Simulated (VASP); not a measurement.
The system is NaTaO2.

```xyz
4
Lattice="3.1598 0.0000 0.0000 0.0000 3.2727 0.0000 0.0000 0.0000 5.5394" Properties=species:S:1:pos:R:3 pbc="T T T"
Na    0.0000    0.0000    0.0000
Ta    1.5799    1.6364    2.7697
O     0.0000    1.6364    1.3586
O     0.0000    1.6364    4.1808
```

The cell was built by a generator and needn't be a form met in nature.

| Property | Result |
| --- | --- |
| Program | VASP 6.6.1 |
| Task | relaxation of cell and atoms |
| Functional | PBE |
| Potentials or basis | VASP PAW PBE potentials, release 64 (Na_pv, Ta_pv, O) |
| Cutoff | 520 eV |
| k mesh | 5 × 5 × 3 |
| Occupations | gaussian, width 0.15 eV |
| Spin | no spin polarisation |

At the start: pressure -7.1 GPa; volume 14.32 Å³/atom.

**Question.** Where does the relaxation end?

**Answer.** Over 13 steps the energy falls by 167.1 meV/atom and the volume is 14.55 Å³/atom (+1.6 %); space group Pmmm (No. 47, to 0.05 Å).

Step by step:
```tsv
step	energy change (eV)	largest force (eV/Å)	pressure (GPa)	volume (Å³)
1	0.0000	3.3197	-7.06	57.28
2	0.3213	3.6632	32.26	52.04
3	-0.4580	0.8902	5.44	54.84
4	-0.4584	0.8231	6.10	54.77
5	-0.6073	0.3935	0.81	57.94
6	-0.6272	0.1725	-1.45	59.98
7	-0.6501	0.0921	-0.38	59.33
8	-0.6560	0.2390	-0.01	58.99
9	-0.6538	0.5531	1.69	58.29
10	-0.6574	0.3892	0.86	58.69
11	-0.6644	0.0009	-0.98	58.70
12	-0.6650	0.0735	-0.90	58.70
13	-0.6683	0.0578	-0.30	58.20
```

Final structure:
```yaml
crystal:
  lattice:
    - [3.10524, 0.00000, 0.00000]
    - [0.00000, 3.18513, 0.00000]
    - [0.00000, 0.00000, 5.88443]
  atoms:
    - { symbol: Na, position: [0.00000, 0.00000, 0.00000] }
    - { symbol: Ta, position: [0.50000, 0.50000, 0.50000] }
    - { symbol: O, position: [0.00000, 0.50000, 0.28003] }
    - { symbol: O, position: [0.00000, 0.50000, 0.71997] }
```

Caveat: the k mesh is coarse (spacing up to 0.40 Å⁻¹), so the values aren't converged; the relaxation stopped at a loose force limit of 0.08 eV/Å, so its end isn't a converged minimum.

The PBE cell relaxation behind this (4 atoms in its input) needed 46 s of wall time on one MPI rank of Intel Xeon Platinum 8488C (Sapphire Rapids). The command was `mpirun -np 1 vasp_std > vasp.out`. The host was shared, so the time is rough.
